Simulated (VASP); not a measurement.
VASP runs on Hf3N4 (space group I-43d) share one base input (PBE GGA, plane waves, VASP's PBE PAW potentials (set 64)) and change the settings named in each case.

### KPOINTS
```
Automatic mesh
0
Gamma
5 5 5
0 0 0
```

**INCAR**
```
ALGO  =  Normal
EDIFF  =  1E-6
ENCUT  =  400
GGA  =  PE
ISIF  =  2
ISMEAR  =  0
LASPH  =  .TRUE.
LCHARG  =  .FALSE.
LMAXMIX  =  6
LREAL  =  Auto
LWAVE  =  .FALSE.
NELM  =  100
PREC  =  Accurate
SIGMA  =  0.01
SYSTEM  =  Hf3N4
```

### POSCAR
```
Hf3N4
1
   -3.4075770000     3.4075770000     3.4075770000
    3.4075770000    -3.4075770000     3.4075770000
    3.4075770000     3.4075770000    -3.4075770000
Hf N
6 8
Direct
  0.8750000000   0.2500000000   0.1250000000
  0.7500000000   0.3750000000   0.6250000000
  0.6250000000   0.7500000000   0.3750000000
  0.2500000000   0.1250000000   0.8750000000
  0.1250000000   0.8750000000   0.2500000000
  0.3750000000   0.6250000000   0.7500000000
  0.5000000000   0.0000000000   0.6336600000
  0.0000000000   0.1336600000   0.5000000000
  0.8663400000   0.8663400000   0.8663400000
  0.1336600000   0.5000000000   0.0000000000
  0.0000000000   0.6336600000   0.5000000000
  0.5000000000   0.0000000000   0.1336600000
  0.6336600000   0.5000000000   0.0000000000
  0.3663400000   0.3663400000   0.3663400000
```

POTCAR, in this order: Hf_pv N (PBE.64 set). Program: vasp_std.

| change | E(σ→0) (eV/atom) | pressure (GPa) | largest force (eV/Å) |
|---|---|---|---|
| base run | -10.5985 | -15.29 | 0.256 |
| NBANDS = 51 | -10.5985 | -15.29 | 0.256 |
| ENCUT = 600 | -10.5978 | -11.85 | 0.268 |
| IVDW = 12 | -10.9351 | -20.26 | 0.261 |
| EDIFF = 1E-04 | -10.5985 | -15.28 | 0.254 |
 Energies of different potentials or functionals have different zeros.  Unless said otherwise, spin-orbit coupling is left out, though it shifts the bands of the heavy elements here. The base run's pressure lies -3.45 GPa from that at 600 eV (Pulay error).

Left out are runs that ran out of time, are held back, or changed the cell or the kind of run, fixed moments of cells without a moment, rows past the twelfth, gaps on odd meshes, pressures of charged cells and columns that move by less than the noise.

The structure comes from a computed database's Hf3N4 entry. The cell was not relaxed at this level, forces remain on its atoms, its lattice was scaled by up to 2.5 %.
